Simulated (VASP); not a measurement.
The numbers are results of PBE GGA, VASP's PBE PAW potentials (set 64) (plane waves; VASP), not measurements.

Input for VASP

POSCAR:
```
Be
1
    1.1687560000    -1.9896340000     0.0000000000
    1.1687560000     1.9896340000     0.0000000000
    0.0000000000     0.0000000000     3.5425540000
Be
2
Direct
  0.3333330000   0.6666670000   0.2500000000
  0.6779650000   0.3446310000   0.7500000000
```

INCAR:
```
# general
SYSTEM=Be
PREC  =Accurate
ENCUT =400
LREAL =.FALSE.
LASPH =.TRUE.
NELECT=4.1

# electronic loop
EDIFF =1E-6
NELM  =100
ALGO  =Normal

# smearing
ISMEAR=0
SIGMA =0.05

# functional
GGA   =PE

# ions
ISIF  =2

# output
LWAVE =.FALSE.
LCHARG=.FALSE.
```

File KPOINTS:
```
Automatic
0
Gamma
  16 16 9
0 0 0
```

POTCAR, in this order: Be (PBE.64 set). Program: vasp_std.

The cell holds 0.1 electron more than neutral Be, with a uniform compensating background. Its total energy and pressure therefore depend on the arbitrary zero of the average potential, and can't be compared with those of neutral Be.

Task: Predict the energy per atom (σ→0), pressure, largest force, band gap (on the k-mesh).

Result: 
```
Property                                                    Result
------------------------  ----------------------------------------
energy per atom (σ→0)                               -3401 meV/atom
band gap (on the k-mesh)  none (metal, semimetal or under 0.01 eV)
pressure                                                  3.59 GPa
largest force                                           0.099 eV/Å
```

### OSZICAR
```
...
DAV:   4    -0.686548207329E+01   -0.25238E-04   -0.25238E-04 11616   0.121E-01
DAV:   5    -0.686548211196E+01   -0.38670E-07   -0.38100E-07  9768   0.196E-03    0.125E+00
DAV:   6    -0.682197141559E+01    0.43511E-01   -0.71345E-03  9042   0.118E+00    0.748E-01
DAV:   7    -0.680308448625E+01    0.18887E-01   -0.72841E-03  9138   0.119E+00    0.310E-02
DAV:   8    -0.680307095619E+01    0.13530E-04   -0.14024E-05 11436   0.398E-02    0.101E-02
DAV:   9    -0.680306839727E+01    0.25589E-05   -0.39761E-06  9426   0.251E-02    0.102E-03
DAV:  10    -0.680306826828E+01    0.12899E-06   -0.65707E-09  6168   0.860E-04
   1 F= -.68030683E+01 E0= -.68028827E+01  d E =-.371161E-03
```

The compound is Be in the hcp structure. The cell was not relaxed at this level and is slightly strained away from hexagonal, and atoms are displaced from their ideal sites. The run is one of a series of settings (ISMEAR = 0, NELECT = 4.1, SIGMA = 0.05 against the base run), some of them coarse on purpose.
